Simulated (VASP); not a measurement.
```yaml
crystal:
  lattice:
    - [0.00000, 3.13465, 3.13465]
    - [3.13465, 0.00000, 3.13465]
    - [3.13465, 3.13465, 0.00000]
  atoms:
    - { symbol: Hg, position: [0.00000, 0.00000, 0.00000] }
    - { symbol: Se, position: [0.25000, 0.25000, 0.25000] }
```

The numbers are results of PBE GGA, VASP's PBE PAW potentials (set 64) (plane waves; VASP), not measurements. Settings: 480 eV cut-off, 10×10×10 Γ-centred mesh, first-order Methfessel-Paxton smearing of 0.10 eV, potentials Hg Se.

Each relaxation starts from this cell; other phases were not tried.

Question: The cell is relaxed at 2 GPa. What happens?

Answer: The volume per atom goes from 30.80 to 29.53 Å³ (-4.1 %), and the conventional cubic cell (the input is the primitive one) becomes a = b = c = 6.182 Å, α = β = γ = 90.00°, space group F-43m.

Question: The cell is relaxed at 5 GPa. What happens?

Answer: The volume per atom goes from 30.80 to 28.08 Å³ (-8.8 %), and the conventional cubic cell becomes a = 6.079 Å, b = 6.079 Å, c = 6.079 Å, α = 90.00°, β = 90.00°, γ = 90.00°, space group F-43m.

Failed runs are left out, and for metals the shear rows, which the mesh's noise covers.

The compound is HgSe in the zinc blende structure.
